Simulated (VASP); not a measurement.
VASP runs on CaSe (space group Fm-3m) share one base input (PBE GGA, plane waves, VASP's PBE PAW potentials (set 64)) and change the settings named in each case.

### KPOINTS
```
Automatic mesh
0
Gamma
6 6 6
0 0 0
```

INCAR:
```
ALGO = Normal
EDIFF = 1E-6
ENCUT = 300
GGA = PE
ISIF = 2
ISMEAR = 0
LASPH = .TRUE.
LCHARG = .FALSE.
LMAXMIX = 4
LREAL = .FALSE.
LWAVE = .FALSE.
NELM = 100
PREC = Accurate
SIGMA = 0.01
SYSTEM = CaSe
```

### POSCAR
```
CaSe
1
    0.0000000000     3.0400410000     3.0400410000
    3.0400410000     0.0000000000     3.0400410000
    3.0400410000     3.0400410000     0.0000000000
Ca Se
1 1
Direct
  0.0000000000   0.0000000000   0.0000000000
  0.5000000000   0.5000000000   0.5000000000
```

POTCAR, in this order: Ca_sv Se (PBE.64 set). Program: vasp_std.

| change | E(σ→0) (eV/atom) | pressure (GPa) | gap on the mesh (eV) |
|---|---|---|---|
| base run | -4.7342 | -2.54 | 2.20 |
| GGA removed, POTCAR Ca_sv Se (LDA.64 set) | -5.2180 | (withheld) | (withheld) |
| GGA_COMPAT = .FALSE., LNONCOLLINEAR = .TRUE., LSORBIT = .TRUE., MAGMOM = 0.0 0.0 0.0 0.0 0.0 0.0, program vasp_ncl | -4.7445 | -2.53 | 2.07 |
| KPOINTS 4×4×4 Γ-centred mesh | -4.7279 | (withheld) | (withheld) |

**Question.** Fill in the missing entries.

**Answer.** 
- GGA removed, POTCAR Ca_sv Se (LDA.64 set), pressure (GPa): -6.11
- GGA removed, POTCAR Ca_sv Se (LDA.64 set), gap on the mesh (eV): 2.04
- KPOINTS 4×4×4 Γ-centred mesh, pressure (GPa): -2.46
- KPOINTS 4×4×4 Γ-centred mesh, gap on the mesh (eV): 2.19

Energies of different potentials or functionals have different zeros.  At 300 eV the pressure can carry a Pulay error.

Left out are runs that ran out of time, are held back, or changed the cell or the kind of run, fixed moments of cells without a moment, rows past the twelfth, gaps on odd meshes, pressures of charged cells and columns that move by less than the noise.

The structure comes from a computed database's CaSe entry; how it stands against other phases isn't given here. The cell was not relaxed at this level, its lattice was scaled by up to 2.5 %.
